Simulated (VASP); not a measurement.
Here is the system:

```
CELL_PARAMETERS angstrom
      4.06953     0.00000     0.00000
      0.00000     4.06953     0.00000
      0.00000     0.00000     4.06953
ATOMIC_POSITIONS crystal
  Ba 0.00000 0.00000 0.00000
  Ti 0.50000 0.50000 0.50000
  O  0.50000 0.00000 0.50000
  O  0.00000 0.50000 0.50000
  O  0.50000 0.50000 0.00000
```

Computed with RPBE GGA, VASP's PBE PAW potentials (set 64) (plane waves; VASP). Run with 520 eV cut-off, 6×6×6 Γ-centred mesh, tetrahedra with Blöchl corrections, potentials Ba_sv Ti_sv O.

Unless said otherwise, spin-orbit coupling is left out, though it shifts the bands of the heavy elements here.

Tabulate the total density of states (states/eV per cell) against energy (eV; zero at the valence-band maximum or, without a gap, the Fermi level).

```
E (eV) | DOS (states/eV)
    -9.95 | ############################## 9.30
    -9.72 |  0.00
    -9.48 |  0.00
    -9.13 |  0.00
    -8.89 |  0.00
    -8.65 |  0.00
    -8.42 |  0.00
    -8.18 |  0.00
    -7.95 |  0.00
    -7.59 |  0.00
    -7.35 |  0.00
    -7.12 |  0.00
    -6.88 |  0.00
    -6.64 |  0.00
    -6.41 |  0.00
    -6.05 |  0.00
    -5.82 |  0.00
    -5.58 |  0.00
    -5.34 |  0.00
    -5.11 |  0.00
    -4.87 |  0.00
    -4.52 |  0.00
    -4.28 |  0.11
    -4.04 | ####### 2.20
    -3.81 | ########### 3.31
    -3.57 | ########## 3.09
    -3.34 | ################# 5.40
    -2.98 | ########### 3.49
    -2.74 | ################### 5.82
    -2.51 | ######################### 7.72
    -2.27 | ################### 5.94
    -2.03 | ########### 3.52
    -1.80 | ########## 3.12
    -1.44 | ######### 2.73
    -1.21 | ###### 1.87
    -0.97 | ######################### 7.66
    -0.73 | ########################### 8.37
    -0.50 | ################ 4.85
    -0.26 | ########### 3.44
     0.09 |  0.03
     0.33 |  0.00
     0.57 |  0.00
     0.80 |  0.00
     1.04 |  0.00
     1.27 |  0.00
     1.63 |  0.00
     1.87 | ## 0.48
     2.10 | #### 1.30
     2.34 | ####### 2.11
     2.58 | ####### 2.16
     2.81 | ######### 2.73
     3.17 | ###################### 6.69
     3.40 | ############### 4.72
     3.64 | ######### 2.76
     3.88 | ### 1.01
     4.11 | #### 1.24
     4.35 | ##### 1.52
     4.70 | #### 1.10
     4.94 | ### 0.79
     5.18 | # 0.43
```
Within 2 eV below the valence-band maximum the largest weight inside VASP's projection spheres is O p.

The compound is BaTiO3 in the cubic perovskite structure, the ideal cubic form; the compound distorts at low or room temperature. It was relaxed first, which changed the volume by +5 %.
